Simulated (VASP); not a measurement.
# HoTe (P-6m2) in VASP: further runs

The runs below take HoTe through single point, with LDA+U.

All numbers are computed with VASP 6.6.1; they aren't measurements. Logs are shortened: lines on timing, memory, paths and dates and some standing lists are left out, and cuts for length are marked.

### 1 The cell of the first run

Symmetry: P-6m2, No. 187, hexagonal system. The conventional cell has a = 4.089 Å, b = 4.089 Å, c = 3.991 Å, α = 90.00°, β = 90.00°, γ = 120.00°. Ho (site symmetry -6m2) has 6 Te at 3.09 Å and 8 Ho at 3.99 to 4.09 Å within 4.1 Å. Te (site symmetry -6m2) has 6 Ho at 3.09 Å and 8 Te at 3.99 to 4.09 Å within 4.1 Å.

### 2 Single point, LDA+U, collinear spin, ferromagnetic start

INCAR reads:

```
SYSTEM = HoTe
ALGO = Normal
EDIFF = 1E-6
ENCUT = 600
GGA = CA
GGA_COMPAT = .FALSE.
ISIF = 2
ISMEAR = 0
ISPIN = 2
LASPH = .TRUE.
LCHARG = .TRUE.
LDAU = .TRUE.
LDAUJ = 0 0
LDAUL = 3 -1
LDAUPRINT = 1
LDAUTYPE = 2
LDAUU = 1 0
LELF = .TRUE.
LMAXMIX = 6
LORBIT = 11
LREAL = .FALSE.
LVHAR = .TRUE.
LWAVE = .FALSE.
MAGMOM = 3.57 -0.01
NBANDS = 24
NELM = 200
PREC = Accurate
SIGMA = 0.05
```

KPOINTS reads:

```
k-points
0
G
  5 5 5
  0 0 0
```

POSCAR reads:

```
HoTe
1.0
    4.0893682700      0.0000000000      0.0000000000
   -2.0446841300      3.5414968000      0.0000000000
    0.0000000000      0.0000000000      3.9910208200
Ho Te
1 1
Direct
    0.0000000000      0.0000000000      0.0000000000
    0.6666666667      0.3333333333      0.5000000000
```

Potentials or basis: VASP PAW PBE potentials, release 64 (Ho, Te).

The run is started by

```console
cat potpaw_PBE.64/Ho/POTCAR potpaw_PBE.64/Te/POTCAR > POTCAR
mpirun -np 1 vasp_std > vasp.out
```

OUTCAR:

```text
SYSTEM = HoTe
   EDIFF = 1E-6
   ENCUT = 600
   GGA = CA
   ISIF = 2
   ISMEAR = 0
   ISPIN = 2
   LASPH = .TRUE.
   LORBIT = 11
   LREAL = .FALSE.
   NELM = 200
   PREC = Accurate

 ion  position               nearest neighbor table
   1  0.000  0.000  0.000-   2 3.09   2 3.09   2 3.09   2 3.09   2 3.09   2 3.09
   2  0.667  0.333  0.500-   1 3.09   1 3.09   1 3.09   1 3.09   1 3.09   1 3.09

  LATTYP: Found a hexagonal cell.
 ALAT       =     4.0893682700
 C/A-ratio  =     0.9759504541

  Lattice vectors:

 A1 = (   4.0893682700,   0.0000000000,   0.0000000000)
 A2 = (  -2.0446841300,   3.5414968000,   0.0000000000)
 A3 = (   0.0000000000,   0.0000000000,   3.9910208200)

Analysis of symmetry for initial positions (statically):
=====================================================================
 Subroutine PRICEL returns:
 Original cell was already a primitive cell.

 Routine SETGRP: Setting up the symmetry group for a
 hexagonal supercell.

 Subroutine GETGRP returns: Found 12 space group operations
 (whereof 12 operations were pure point group operations)
 out of a pool of 24 trial point group operations.

The static configuration has the point symmetry D_3h.

Analysis of symmetry for dynamics (positions and initial velocities):
=====================================================================
 Subroutine PRICEL returns:
 Original cell was already a primitive cell.

 Routine SETGRP: Setting up the symmetry group for a
 hexagonal supercell.

 Subroutine GETGRP returns: Found 12 space group operations
 (whereof 12 operations were pure point group operations)
 out of a pool of 24 trial point group operations.

The dynamic configuration has the point symmetry D_3h.

Analysis of structural, dynamic, and magnetic symmetry:
=====================================================================
 Subroutine PRICEL returns:
 Original cell was already a primitive cell.

 Routine SETGRP: Setting up the symmetry group for a
 hexagonal supercell.

 Subroutine GETGRP returns: Found 12 space group operations
 (whereof 12 operations were pure point group operations)
 out of a pool of 24 trial point group operations.

[... 169 lines left out ...]
  o =  0.9868  v = -0.0000 -0.0000  0.2973 -0.0000  0.9548 -0.0000 -0.0000  0.0000  0.0000  0.0000  0.0000  0.0000  0.0000  0.0000      0.0000  0.0000  0.0000  0.0000  0.0000  0.0000  0.0000  0.0000  0.0000  0.0000  0.0000  0.0000  0.0000  0.0000
  o =  0.9884  v = -0.0000 -0.0000  0.0000 -1.0000 -0.0000 -0.0000  0.0000  0.0000  0.0000  0.0000  0.0000  0.0000  0.0000  0.0000      0.0000  0.0000  0.0000  0.0000  0.0000  0.0000  0.0000  0.0000  0.0000  0.0000  0.0000  0.0000  0.0000  0.0000
  o =  0.9893  v = -0.0000  0.9520  0.0000 -0.0000  0.0000 -0.3060  0.0000  0.0000  0.0000  0.0000  0.0000  0.0000  0.0000  0.0000      0.0000  0.0000  0.0000  0.0000  0.0000  0.0000  0.0000  0.0000  0.0000  0.0000  0.0000  0.0000  0.0000  0.0000
  o =  0.9893  v =  0.0000  0.3060  0.0000 -0.0000  0.0000  0.9520  0.0000  0.0000  0.0000  0.0000  0.0000  0.0000  0.0000  0.0000      0.0000  0.0000  0.0000  0.0000  0.0000  0.0000  0.0000  0.0000  0.0000  0.0000  0.0000  0.0000  0.0000  0.0000

 number of electron      27.0000005 magnetization       3.6329280

 Free energy of the ion-electron system (eV)
  ---------------------------------------------------
  ext. energy  EPLUGINS =         0.00000000
  ---------------------------------------------------
  free energy    TOTEN  =       -12.71684002 eV

  energy without entropy =      -12.70596405  energy(sigma->0) =      -12.71140204

 E-fermi :   5.4787     XC(G=0): -10.3309

 val. band max:        5.4700333294   @ k =   0.4000  -0.0000   0.4000
 cond. band min:       5.4891601383   @ k =   0.2000   0.2000   0.0000
 fundamental gap:      0.0191268089
 Fermi energy:         5.4787104196

 spin component 1

 k-point     1 :       0.0000    0.0000    0.0000
  band No.  band energies     occupation
      1     -42.7457      1.00000
      2     -18.0547      1.00000
      3     -17.8422      1.00000
      4     -17.8422      1.00000
      5      -7.1399      1.00000
      6       1.5499      1.00000
[... 394 lines left out ...]
     23      12.6506      0.00000
     24      14.7436      0.00000
 Fermi energy:         5.4787104196

 spin component 2

 k-point     1 :       0.0000    0.0000    0.0000
  band No.  band energies     occupation
      1     -41.3199      1.00000
      2     -16.9746      1.00000
      3     -16.8282      1.00000
      4     -16.8282      1.00000
      5      -7.1075      1.00000
      6       3.3257      1.00000
[... 394 lines left out ...]
     23      12.9597      0.00000
     24      14.9088      0.00000

------------------------ aborting loop because EDIFF is reached ----------------------------------------

  FORCE on cell =-STRESS in cart. coord.  units (eV):
  Direction    XX          YY          ZZ          XY          YZ          ZX
  --------------------------------------------------------------------------------------
  -------------------------------------------------------------------------------------
  Total        0.0659698      0.0659698     -0.2252496      0.0000000      0.0000000      0.0000000
  in kB        1.8286407      1.8286407     -6.2437804      0.0000000      0.0000000      0.0000000
  external PRESSURE =      -0.8621663 kB  Pullay stress =       0.0000000 kB

 VOLUME and BASIS-vectors are now :
 -----------------------------------------------------------------------------
  energy-cutoff  :      600.00
  volume of cell :       57.80
      direct lattice vectors                 reciprocal lattice vectors
     4.089368270  0.000000000  0.000000000     0.244536548  0.141183242  0.000000000
    -2.044684130  3.541496800  0.000000000     0.000000000  0.282366484  0.000000000
     0.000000000  0.000000000  3.991020820     0.000000000  0.000000000  0.250562461

 POSITION                                       TOTAL-FORCE (eV/Angst)
 -----------------------------------------------------------------------------------
      0.00000      0.00000      0.00000        -0.000000     -0.000000      0.000000
      2.04468      1.18050      1.99551         0.000000      0.000000      0.000000
 -----------------------------------------------------------------------------------
    total drift:                                0.000000      0.000000     -0.000000

  FREE ENERGIE OF THE ION-ELECTRON SYSTEM (eV)
  ---------------------------------------------------
  free  energy   TOTEN  =       -12.7168400238 eV

  energy  without entropy=      -12.7059640511  energy(sigma->0) =      -12.71140204

 total charge

# of ion       s       p       d       f       tot
--------------------------------------------------
    1        2.054   5.718   0.439  10.347  18.557
    2        1.347   2.143   0.030   0.000   3.520
--------------------------------------------------
tot          3.401   7.861   0.468  10.347  22.077

 magnetization (x)

# of ion       s       p       d       f       tot
--------------------------------------------------
    1        0.004  -0.021   0.047   3.468   3.498
    2       -0.002  -0.011   0.004   0.000  -0.009
--------------------------------------------------
tot          0.002  -0.032   0.051   3.468   3.488
```

OSZICAR:

```text
N       E                     dE             d eps       ncg     rms          rms(c)
DAV:   1     0.156671157138E+03    0.15667E+03   -0.10451E+04  2096   0.581E+03
DAV:   2     0.106710255163E+02   -0.14600E+03   -0.13444E+03  2040   0.562E+02
[... 36 lines left out ...]
DAV:  39    -0.127168258590E+02   -0.66205E-05   -0.10954E-05  2656   0.617E-02    0.313E-01
DAV:  40    -0.127168238815E+02    0.19776E-05   -0.80067E-07   856   0.245E-02    0.307E-01
DAV:  41    -0.127168271954E+02   -0.33139E-05   -0.78059E-07   784   0.395E-02    0.288E-01
DAV:  42    -0.127168353824E+02   -0.81870E-05   -0.58356E-06  1552   0.938E-02    0.289E-01
DAV:  43    -0.127168397466E+02   -0.43642E-05   -0.21890E-06  1016   0.602E-02    0.278E-01
DAV:  44    -0.127168400238E+02   -0.27711E-06   -0.14741E-06  1112   0.154E-02
   1 F= -.12716840E+02 E0= -.12711402E+02  d E =-.108760E-01  mag=     3.6329
```

stdout:

```text
POSCAR found type information on POSCAR HoTe
 POSCAR found :  2 types and       2 ions
 scaLAPACK will be used
 -----------------------------------------------------------------------------
|                                                                             |
|                                                                             |
|     You enforced a specific xc type in the INCAR file but a different       |
|     I HOPE YOU KNOW WHAT YOU ARE DOING!                                     |
|                                                                             |
 -----------------------------------------------------------------------------

 LDA part: xc-table for (Slater(with rela. corr.)+CA(PZ))
 , standard interpolation
 POSCAR, INCAR and KPOINTS ok, starting setup
 FFT: planning ... GRIDC
 FFT: planning ... GRID_SOFT
 FFT: planning ... GRID
 WAVECAR not read
 entering main loop
```

Run time: 2.9 min. Hardware: 1 thread of Intel Xeon 8481C, shared host; peak memory 0.22 GiB.

What came out:

* Free energy: -12.7168 eV
* Pressure: -0.1 GPa
* Net moment: 3.63 μB per cell
* Site moments: Ho +3.50; Te -0.01 μB
* Valence electrons inside the program's atomic spheres: Ho 18.56; Te 3.52

Stress tensor (GPa, compression positive):
```
 0.18  0.00  0.00
 0.00  0.18  0.00
 0.00  0.00 -0.62
```

Eigenvalues of the final occupation matrices:
```csv
site,spin,trace,eigenvalues
site 1 f,1,6.91,0.98 0.99 0.99 0.99 0.99 0.99 0.99
site 1 f,2,3.45,0.01 0.03 0.03 0.46 0.97 0.98 0.98
```

Caveat: the magnetic or orbital state may not be the lowest; the PAW data sets were made with another functional, which shifts forces and pressure a little; spin-orbit coupling is left out, which moves the levels of the heavy elements. The state reached can hang on the start; a lower one may exist.

### 3 Single point, LDA+U, collinear spin, zero start

INCAR reads:

```
  PREC = Accurate
  ENCUT = 600
  EDIFF = 1E-6
  ISMEAR = 0
  SIGMA = 0.05
  LREAL = F
  LASPH = T
  NELM = 200
  ALGO = Normal
  ISIF = 2
  LWAVE = F
  LCHARG = F
  ISPIN = 2
  MAGMOM = 0 0
  LORBIT = 11
  NUPDOWN = 0.0
  LMAXMIX = 6
  LDAU = T
  LDAUTYPE = 2
  LDAUL = 3 -1
  LDAUU = 1 0
  LDAUJ = 0 0
  LDAUPRINT = 1
  GGA = CA
  NBANDS = 24
  GGA_COMPAT = F
```

KPOINTS reads:

```
Automatic mesh
0
Gamma
  5 5 5
```

POSCAR is that of step 2.

Potentials or basis: VASP PAW PBE potentials, release 64 (Ho, Te).

The run is started by

```console
cat potpaw_PBE.64/Ho/POTCAR potpaw_PBE.64/Te/POTCAR > POTCAR
mpirun -np 1 vasp_std > vasp.out
```

Wall time 5.8 min (1 thread of Intel Xeon 8481C, shared host); peak memory 0.22 GiB.

The run converged. Its results:

```
Free energy                                           : -11.1617 eV
Pressure                                              : -0.3 GPa
Net moment                                            : 0.00 μB per cell
Site moments                                          : Ho -0.27; Te +0.01 μB
Valence electrons inside the program's atomic spheres : Ho 18.64; Te 3.53
```

Stress tensor (GPa, compression positive):
```
 0.36  0.00  0.00
 0.00  0.36  0.00
 0.00  0.00 -1.71
```

Eigenvalues of the final occupation matrices:
```
    site  spin  trace                         eigenvalues
site 1 f     1   5.07  0.09 0.09 0.98 0.98 0.98 0.98 0.98
site 1 f     2   5.43  0.00 0.75 0.75 0.98 0.98 0.98 0.98
```

Caveat: the magnetic or orbital state may not be the lowest; the PAW data sets were made with another functional, which shifts forces and pressure a little; spin-orbit coupling is left out, which moves the levels of the heavy elements; the total moment is fixed, so each spin has its own Fermi level.
